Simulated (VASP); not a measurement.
# RuRh (an interface model) in VASP: relaxation of the atoms with PBE

Aim: the relaxation of the atoms of RuRh (an interface model) with PBE.

All numbers are computed with VASP 6.6.1; they aren't measurements. Logs are shortened: lines on timing, memory, paths and dates and some standing lists are left out, and cuts for length are marked.

### Step 1. The structure

The cell holds a interface, 8 atoms: a = 2.719 Å, b = 2.719 Å, c = 27.826 Å, α = 90.00°, β = 90.00°, γ = 120.00°.

The cell was built by a generator and needn't be a form met in nature.

### Step 2. Relaxation of the atoms, PBE

The input, INCAR:

```
  PREC = Accurate
  ENCUT = 520
  EDIFF = 1E-6
  ISMEAR = 1
  SIGMA = 0.1
  LREAL = False
  LASPH = True
  NELM = 120
  ALGO = Normal
  ISIF = 2
  LWAVE = False
  LCHARG = False
  LDIPOL = True
  IDIPOL = 3
  DIPOL = 0.5 0.5 0.499
  GGA = PE
  IBRION = 2
  NSW = 90
  EDIFFG = -0.02
```

The input, KPOINTS:

```
regular mesh
0
Gamma
  14 14 1
```

The input, POSCAR:

```
RuRh
1.0
    2.7193470000      0.0000000000      0.0000000000
   -1.3596735000      2.3550235400      0.0000000000
    0.0000000000      0.0000000000     27.8262814600
Ru Rh
4 4
Selective dynamics
Direct
    0.3333330000      0.6666670000      0.2156234900  F F F
    0.6666670000      0.3333330000      0.2928232800  T T T
    0.3333330000      0.6666670000      0.3700230700  T T T
    0.6666670000      0.3333330000      0.4472228600  T T T
    0.6666670000      0.3333330000      0.5478471500  T T T
    0.3333340000      0.6666660000      0.6266890600  T T T
    0.0000000000      1.0000000000      0.7055346000  T T T
    0.6666670000      0.3333330000      0.7843765100  T T T
```

Potentials or basis: VASP PAW PBE potentials, release 64 (Ru_pv, Rh_pv).

Command:

```console
$ cat potpaw_PBE.64/Ru_pv/POTCAR potpaw_PBE.64/Rh_pv/POTCAR > POTCAR
$ mpirun -np 1 vasp_std > vasp.out
```

OUTCAR:

```text
PREC = Accurate
   ENCUT = 520
   EDIFF = 1E-6
   ISMEAR = 1
   LREAL = False
   LASPH = True
   NELM = 120
   ISIF = 2
   GGA = PE
   IBRION = 2
   NSW = 90
   EDIFFG = -0.02

 ion  position               nearest neighbor table
   1  0.333  0.667  0.216-   2 2.66   2 2.66   2 2.66
   2  0.667  0.333  0.293-   1 2.66   3 2.66   1 2.66   3 2.66   1 2.66   3 2.66
   3  0.333  0.667  0.370-   4 2.66   2 2.66   4 2.66   2 2.66   4 2.66   2 2.66
   4  0.667  0.333  0.447-   3 2.66   3 2.66   3 2.66   5 2.80
   5  0.667  0.333  0.548-   6 2.70   6 2.70   6 2.70   4 2.80
   6  0.333  0.667  0.627-   5 2.70   5 2.70   5 2.70   7 2.70   7 2.70   7 2.70
   7  0.000  0.000  0.706-   8 2.70   8 2.70   8 2.70   6 2.70   6 2.70   6 2.70
   8  0.667  0.333  0.784-   7 2.70   7 2.70   7 2.70

  LATTYP: Found a hexagonal cell.
 ALAT       =     2.7193470000
 C/A-ratio  =    10.2327071389

  Lattice vectors:

 A1 = (   2.7193470000,   0.0000000000,   0.0000000000)
 A2 = (  -1.3596735000,   2.3550235400,   0.0000000000)
 A3 = (   0.0000000000,   0.0000000000,  27.8262814600)

Analysis of symmetry for initial positions (statically):
=====================================================================
 Subroutine PRICEL returns:
 Original cell was already a primitive cell.

 Routine SETGRP: Setting up the symmetry group for a
 hexagonal supercell.

 Subroutine GETGRP returns: Found  6 space group operations
 (whereof  6 operations were pure point group operations)
 out of a pool of 24 trial point group operations.

The static configuration has the point symmetry C_3v.

Analysis of symmetry for dynamics (positions and initial velocities):
=====================================================================
 Subroutine PRICEL returns:
 Original cell was already a primitive cell.

 Routine SETGRP: Setting up the symmetry group for a
 hexagonal supercell.

 Subroutine GETGRP returns: Found  6 space group operations
 (whereof  6 operations were pure point group operations)
 out of a pool of 24 trial point group operations.

The dynamic configuration has the point symmetry C_3v.

Analysis of constrained symmetry for selective dynamics:
=====================================================================
 Subroutine PRICEL returns:
 Original cell was already a primitive cell.

 Routine SETGRP: Setting up the symmetry group for a
 hexagonal supercell.

 Subroutine GETGRP returns: Found  6 space group operations
 (whereof  6 operations were pure point group operations)
 out of a pool of 24 trial point group operations.

The constrained configuration has the point symmetry C_3v.

 Subroutine INISYM returns: Found  6 space group operations
 (whereof  6 operations are pure point group operations),
 and found     1 'primitive' translations

----------------------------------------------------------------------------------------

                                     Primitive cell

  volume of cell :     178.2030

  direct lattice vectors                    reciprocal lattice vectors
     2.719347000  0.000000000  0.000000000     0.367735342  0.212312103  0.000000000
    -1.359673500  2.355023540  0.000000000     0.000000000  0.424624206  0.000000000
     0.000000000  0.000000000 27.826281460     0.000000000  0.000000000  0.035937249

  length of vectors
     2.719347000  2.719346962 27.826281460     0.424624200  0.424624206  0.035937249

  position of ions in fractional coordinates (direct lattice)
     0.333333000  0.666667000  0.215623490
     0.666667000  0.333333000  0.292823280
     0.333333000  0.666667000  0.370023070
     0.666667000  0.333333000  0.447222860
     0.666667000  0.333333000  0.547847150
     0.333334000  0.666666000  0.626689060
     0.000000000  0.000000000  0.705534600
     0.666667000  0.333333000  0.784376510

  ion indices of the primitive-cell ions
   primitive index   ion index
                 1           1
[... 33 lines left out ...]

 Following reciprocal coordinates:
            Coordinates               Weight
  0.000000  0.000000  0.000000      1.000000
  0.071429 -0.000000  0.000000      6.000000
  0.142857 -0.000000  0.000000      6.000000
  0.214286 -0.000000  0.000000      6.000000
  0.285714 -0.000000  0.000000      6.000000
  0.357143 -0.000000  0.000000      6.000000
[... 16 lines left out ...]
  0.285714  0.285714  0.000000      6.000000
  0.357143  0.285714  0.000000      6.000000
   k-points           NKPTS =     24   k-points in BZ     NKDIM =     24   number of bands    NBANDS=     69
   number of dos      NEDOS =    301   number of ions     NIONS =      8
   total plane-waves  NPLWV =  84000
   dimension x,y,z NGX =    20 NGY =   20 NGZ =  210
   dimension x,y,z NGXF=    40 NGYF=   40 NGZF=  420
   ions per type =               4   4
   NGX,Y,Z   is equivalent  to a cutoff of  12.23, 12.23, 12.55 a.u.
   NGXF,Y,Z  is equivalent  to a cutoff of  24.45, 24.45, 25.09 a.u.
 SYSTEM =  unknown system
   PREC   = accura    normal or accurate (medium, high low for compatibility)
   ISTART =      0    job   : 0-new  1-cont  2-samecut
   ICHARG =      2    charge: 1-file 2-atom 10-const
   ISPIN  =      1    spin polarized calculation?
   LNONCOLLINEAR =      F non collinear calculations
   LSORBIT =      F    spin-orbit coupling
   LASPH  =      T    aspherical Exc in radial PAW
   ENCUT  =  520.0 eV  38.22 Ry    6.18 a.u.   5.06  5.06 51.74*2*pi/ulx,y,z
   NELM   =    120;   NELMIN=  2; NELMDL= -5     # of ELM steps
   EDIFF  = 0.1E-05   stopping-criterion for ELM
   LREAL  =      F    real-space projection
   EDIFFG = -.2E-01   stopping-criterion for IOM
   NSW    =     90    number of steps for IOM
   IBRION =      2    ionic relax: 0-MD 1-quasi-New 2-CG
   NFREE  =      1    steps in history (QN), initial steepest desc. (CG)
   ISIF   =      2    stress and relaxation
   ISYM   =      2    0-nonsym 1-usesym 2-fastsym
   POTIM  = 0.5000    time-step for ionic-motion
   TEBEG  =    0.0;   TEEND  =   0.0 temperature during run
   PSTRESS=    0.0 pullay stress
   NELECT =     116.0000    total number of electrons
   NUPDOWN=      -1.0000    fix difference up-down
   EMIN   =  10.00;   EMAX   =-10.00  energy-range for DOS
   EFERMI =   0.00;   METHOD = LEGACY
   ISMEAR =     1;   SIGMA  =   0.10  broadening in eV -4-tet -1-fermi 0-gaus
   EFERMI_NEDOS =   21; number of points for ismear=-14 and -15
   IALGO  =     38    algorithm
   IMIX   =      4    mixing-type and parameters
     AMIX     =   0.40;   BMIX     =  1.00
     AMIX_MAG =   1.60;   BMIX_MAG =  1.00
  volume/ion in A,a.u.               =      22.28       150.32
  Fermi-wavevector in a.u.,A,eV,Ry     =   1.418804  2.681151 27.388602  2.013005
  Thomas-Fermi vector in A             =   2.539891
   LORBIT       =      0    0 simple, 1 ext, 2 COOP (PROOUT), +10 PAW based schemes
   GGA     = PE    functional components
   LHFCALC =     F    Hartree Fock is set to
   AEXX    =    0.0000 exact exchange contribution
   IVDW    =     0    specifies the selected vdW correction
   LEPSILON=     F    determine dielectric tensor
   LRPA    =     F    only Hartree local field effects (RPA)
 conjugate gradient relaxation of ions
 non-spin polarized calculation
 Methfessel and Paxton  Order N= 1 SIGMA  =   0.10
  energy-cutoff  :      520.00
  volume of cell :      178.20
 maximum number of plane-waves:      4837
   NGX = 11   NGY = 11   NGZ =103

--------------------------------------- Ionic step        1  -------------------------------------------

 number of electron     116.0000015 magnetization

 Free energy of the ion-electron system (eV)
  ---------------------------------------------------
  ext. energy  EPLUGINS =         0.00000000
  ---------------------------------------------------
  free energy    TOTEN  =       -63.32104071 eV

  energy without entropy =      -63.32267561  energy(sigma->0) =      -63.32158567

------------------------ aborting loop because EDIFF is reached ----------------------------------------

  FORCE on cell =-STRESS in cart. coord.  units (eV):
  Direction    XX          YY          ZZ          XY          YZ          ZX
  --------------------------------------------------------------------------------------
  -------------------------------------------------------------------------------------
  Total       -5.5523229     -5.5523227     -7.3298789      0.0000000      0.0000000      0.0000000
  in kB      -49.9195018    -49.9195000    -65.9010486      0.0000000      0.0000000      0.0000000
  external PRESSURE =     -55.2466835 kB  Pullay stress =       0.0000000 kB
[... 107 lines left out ...]
  FREE ENERGIE OF THE ION-ELECTRON SYSTEM (eV)
  ---------------------------------------------------
  free  energy   TOTEN  =       -63.4113725998 eV

  energy  without entropy=      -63.4109981092  energy(sigma->0) =      -63.41124777

 vacuum level on the upper side and lower side of the slab       (xc-potential included)         0.024        -0.255

 dipolmoment           0.000000      0.000000     -0.001287 electrons x Angstroem

[... ionic steps 4 to 21 ...]

--------------------------------------- Ionic step       22  -------------------------------------------

 number of electron     116.0000012 magnetization

------------------------ aborting loop because EDIFF is reached ----------------------------------------
[... 79 lines left out ...]
--------------------------------------- Ionic step       24  -------------------------------------------

 number of electron     116.0000012 magnetization

 dipolmoment           0.000000      0.000000      0.004119 electrons x Angstroem

 Free energy of the ion-electron system (eV)
  ---------------------------------------------------
  ext. energy  EPLUGINS =         0.00000000
  ---------------------------------------------------
  free energy    TOTEN  =       -63.59090520 eV

  energy without entropy =      -63.59413793  energy(sigma->0) =      -63.59198278

 E-fermi :   5.6222     XC(G=0):  -9.4573

 val. band max:        5.6209752359   @ k =   0.3571   0.2143   0.0000
 cond. band min:       5.6521498110   @ k =   0.3571   0.0714   0.0000
 fundamental gap:      0.0311745751
 Fermi energy:         5.6221665067

 k-point     1 :       0.0000    0.0000    0.0000
  band No.  band energies     occupation
      1     -41.3011      2.00000
      2     -41.0215      2.00000
      3     -40.8029      2.00000
      4     -40.8029      2.00000
      5     -40.7333      2.00000
      6     -40.6959      2.00000
[... 1717 lines left out ...]
     68      12.5005      0.00000
     69      12.7974      0.00000

------------------------ aborting loop because EDIFF is reached ----------------------------------------

 vacuum level on the upper side and lower side of the slab       (xc-potential included)        -0.125        -0.291

  FORCE on cell =-STRESS in cart. coord.  units (eV):
  Direction    XX          YY          ZZ          XY          YZ          ZX
  --------------------------------------------------------------------------------------
  -------------------------------------------------------------------------------------
  Total       -4.0544970     -4.0544968     -0.5728409      0.0000000      0.0000000      0.0000000
  in kB      -36.4529354    -36.4529341     -5.1502646      0.0000000      0.0000000      0.0000000
  external PRESSURE =     -26.0187114 kB  Pullay stress =       0.0000000 kB
[... 23 lines left out ...]
  FREE ENERGIE OF THE ION-ELECTRON SYSTEM (eV)
  ---------------------------------------------------
  free  energy   TOTEN  =       -63.5909052003 eV

  energy  without entropy=      -63.5941379330  energy(sigma->0) =      -63.59198278

 reached required accuracy - stopping structural energy minimisation

 vacuum level on the upper side and lower side of the slab        10.612        10.444
```

Wall time 89 min (1 thread of Intel Xeon 6975P-C (Granite Rapids), shared host); peak memory 0.39 GiB.

What came out:

```
Free energy               : -63.5909 eV
Energy gained by relaxing : 33.7 meV/atom
Ionic steps               : 24
Band gap on the k mesh    : none (metal or under the smearing width)
```

The path:
```tsv
step	energy change (eV)	largest force (eV/Å)	pressure (GPa)
1	0.0000	0.9361	-5.52
2	-0.0616	0.6795	-5.81
3	-0.0903	0.5334	-5.89
4	-0.1228	0.4794	-6.21
5	-0.1296	0.5619	-6.37
6	-0.1452	0.6896	-6.32
7	-0.1536	0.8531	-6.19
8	-0.1671	0.8149	-5.93
9	-0.1924	0.6935	-5.13
10	-0.1648	1.0189	-3.15
11	-0.1958	0.6332	-4.70
12	-0.2049	0.6042	-4.60
13	-0.2260	0.5168	-4.22
14	-0.2383	0.4879	-3.38
15	-0.2393	0.3803	-3.60
16	-0.2458	0.3875	-3.45
17	-0.2548	0.4230	-3.02
18	-0.2623	0.3219	-2.84
19	-0.2649	0.2154	-2.65
20	-0.2692	0.0886	-2.63
21	-0.2695	0.0634	-2.63
22	-0.2698	0.0512	-2.61
23	-0.2698	0.0475	-2.61
24	-0.2699	0.0455	-2.60
```

Final structure:
```
Ru Rh
1.0
     2.71935    0.00000    0.00000
    -1.35967    2.35502    0.00000
     0.00000    0.00000   27.82628
Ru Rh
4 4
Cartesian
  0.0000 1.5700 6.0000
  1.3597 0.7850 8.0885
  0.0000 1.5700 10.2282
  1.3597 0.7850 12.3465
  1.3597 0.7850 14.8237
  0.0000 1.5700 17.0371
  0.0000 0.0000 19.2399
  1.3597 0.7850 21.3947
```
